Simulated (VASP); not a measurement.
Given:

```xyz
2
Lattice="0.0000 1.7835 1.7835 1.7835 0.0000 1.7835 1.7835 1.7835 0.0000" Properties=species:S:1:pos:R:3 pbc="T T T"
C      0.0000     0.0000     0.0000
C      0.8918     0.8918     0.8918
```

Computed with RPA correlation on PBE orbitals, VASP's PBE PAW potentials (set 64) (plane waves; VASP 6.6.1). Numerical set-up: PREC = Normal, 500 eV cut-off, 4×4×4 Γ-centred mesh, Gaussian smearing of 0.010 eV, potentials C_GW_new.

The mesh is coarse, so the correlation energy is not converged in k-points.

The job: C (diamond), 2 atoms, RPA@PBE, RPA step (303 bands), 500 eV, 4×4×4 Γ-centred mesh. Roughly how much core time does it take on a busy server core?

About 70 core-seconds (one run on a shared machine, a rough figure). It had 8 irreducible k-points, 303 bands, up to 303 plane waves and 0 electronic steps.

The compound is C in the diamond structure. The cell was not relaxed at this level. The k-mesh is coarse (spacing up to 0.76 per Å, 2π included), so the numbers may not be converged in it.
